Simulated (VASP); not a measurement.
Calculation: PBE GGA, VASP's PBE PAW potentials (set 64) (plane waves; VASP).

The input files of a VASP run:

KPOINTS:
```
Automatic mesh
0
Gamma
11 12 8
0 0 0
```

### POSCAR
```
TiAl
2.8725310
  1.0000000000   0.0000000000   0.0000000000
  0.0000000000   0.9831451775   0.0000000000
  0.0000000000   0.0000000000   1.4193194086
Ti Al
1 1
Cart
  0.0000000000   0.0000000000   0.0000000000
  0.5149240000   0.4915725888   0.7096597043
```

**INCAR**
```
PREC = Accurate
ISIF = 2   # forces and stress, cell fixed
ALGO = Normal   # blocked Davidson
SIGMA = 0.05
LWAVE = .FALSE.
LASPH = .TRUE.   # aspherical one-centre terms
GGA = PE   # PBE
EDIFF = 1E-6
LCHARG = .FALSE.
ISMEAR = 0
NELECT = 15.02
NELM = 100   # most electronic steps
LMAXMIX = 4   # l cut-off of mixed one-centre charges
SYSTEM = TiAl
LREAL = .FALSE.
ENCUT = 400
```

POTCAR, in this order: Ti_sv Al (PBE.64 set). Program: vasp_std.

The run wrote:

**OSZICAR**
```
       N       E                     dE             d eps       ncg     rms          rms(c)
DAV:   1     0.766637212157E+02    0.76664E+02   -0.65481E+03  4640   0.115E+03
DAV:   2    -0.881241453266E+01   -0.85476E+02   -0.83181E+02  4724   0.299E+02
DAV:   3    -0.136596570178E+02   -0.48472E+01   -0.46400E+01  7113   0.712E+01
DAV:   4    -0.138208077996E+02   -0.16115E+00   -0.15999E+00  5827   0.112E+01
DAV:   5    -0.138276104877E+02   -0.68027E-02   -0.67987E-02  6762   0.209E+00    0.952E+00
DAV:   6    -0.123787133843E+02    0.14489E+01   -0.12861E+01  5723   0.384E+01    0.336E+00
DAV:   7    -0.122328510942E+02    0.14586E+00   -0.12750E+00  5442   0.119E+01    0.182E+00
DAV:   8    -0.122196242324E+02    0.13227E-01   -0.15475E-01  5284   0.425E+00    0.492E-01
DAV:   9    -0.122176654417E+02    0.19588E-02   -0.24051E-02  5492   0.205E+00    0.219E-01
DAV:  10    -0.122178181678E+02   -0.15273E-03   -0.13784E-03  5803   0.416E-01    0.471E-02
DAV:  11    -0.122178007070E+02    0.17461E-04   -0.25175E-04  5868   0.170E-01    0.385E-02
DAV:  12    -0.122178035788E+02   -0.28718E-05   -0.17683E-05  5420   0.484E-02    0.994E-03
DAV:  13    -0.122178032170E+02    0.36186E-06   -0.70584E-07  3365   0.976E-03
   1 F= -.12217803E+02 E0= -.12216708E+02  d E =-.218990E-02
```

### OUTCAR
```
------------------------ aborting loop because EDIFF is reached ----------------------------------------
  FORCE on cell =-STRESS in cart. coord.  units (eV):
  Direction    XX          YY          ZZ          XY          YZ          ZX
  --------------------------------------------------------------------------------------
  Total       -0.6347416     -0.0328741     -0.1556517      0.0000000      0.0000000      0.0000000
  in kB      -30.7479066     -1.5924736     -7.5400198      0.0000000      0.0000000      0.0000000
  external PRESSURE =     -13.2934667 kB  Pullay stress =       0.0000000 kB
  volume of cell :       33.07
      direct lattice vectors                 reciprocal lattice vectors
     2.872531000  0.000000000  0.000000000     0.348125051  0.000000000  0.000000000
     0.000000000  2.824115000  0.000000000     0.000000000  0.354093229  0.000000000
     0.000000000  0.000000000  4.077039000     0.000000000  0.000000000  0.245276045
 POSITION                                       TOTAL-FORCE (eV/Angst)
 -----------------------------------------------------------------------------------
      0.00000      0.00000      0.00000         0.178938      0.000000      0.000000
      1.47914      1.41206      2.03852        -0.178938      0.000000      0.000000
 -----------------------------------------------------------------------------------
    total drift:                               -0.000006      0.000000      0.000000
  FREE ENERGIE OF THE ION-ELECTRON SYSTEM (eV)
  ---------------------------------------------------
  free  energy   TOTEN  =       -12.2178032170 eV

  energy  without entropy=      -12.2156133211  energy(sigma->0) =      -12.21670827
```
(Selected blocks of OUTCAR.)

**OUTCAR**
```
 val. band max:        8.1453110111   @ k =   0.2727   0.2500   0.2500

 cond. band min:       8.1532509923   @ k =   0.3636   0.1667   0.1250


 Fermi energy:         8.1460004015

 k-point     1 :       0.0000    0.0000    0.0000
  band No.  band energies     occupation
      1     -48.5290      2.00000
      2     -24.9345      2.00000
      3     -24.5280      2.00000
      4     -24.4791      2.00000
      5      -0.8213      2.00000
      6       6.3199      2.00000
      7       7.3162      2.00000
      8       7.8035      2.00000
      9      10.1557      0.00000
     10      10.2905      0.00000
     11      11.3380      0.00000

 k-point     2 :       0.0909    0.0000    0.0000
  band No.  band energies     occupation
      1     -48.5253      2.00000
      2     -24.9307      2.00000
      3     -24.5610      2.00000
      4     -24.4763      2.00000
      5      -0.6646      2.00000
      6       6.4426      2.00000
      7       7.3616      2.00000
      8       7.6567      2.00000
      9      10.3146      0.00000
     10      10.3473      0.00000
     11      11.1971      0.00000

 k-point     3 :       0.1818    0.0000    0.0000
  band No.  band energies     occupation
      1     -48.5150      2.00000
      2     -24.9204      2.00000
      3     -24.6490      2.00000
      4     -24.4690      2.00000
      5      -0.2004      2.00000
      6       6.7556      2.00000
      7       7.3206      2.00000
      8       7.3974      2.00000
      9      10.3805      0.00000
     10      10.8403      0.00000
     11      10.8522      0.00000

 k-point     4 :       0.2727    0.0000    0.0000
  band No.  band energies     occupation
      1     -48.5017      2.00000
      2     -24.9068      2.00000
      3     -24.7627      2.00000
      4     -24.4593      2.00000
      5       0.5536      2.00000
      6       6.8470      2.00000
      7       6.9526      2.00000
      8       7.2883      2.00000
      9      10.4540      0.00000
...
```

The cell is charged, with a uniform compensating background.

The compound is TiAl in the L1_0 structure. The cell was not relaxed at this level: it is strained from tetragonal to orthorhombic (a and b differ), and atoms are displaced from their ideal sites. The run is one of a series of settings (ISMEAR = 0, NELECT = 15.02, SIGMA = 0.05 against the base run), some of them coarse on purpose. The electron count (15.02) is not an even whole number and the run is not spin-polarised, so some band must stay partly filled, which forces a metal.
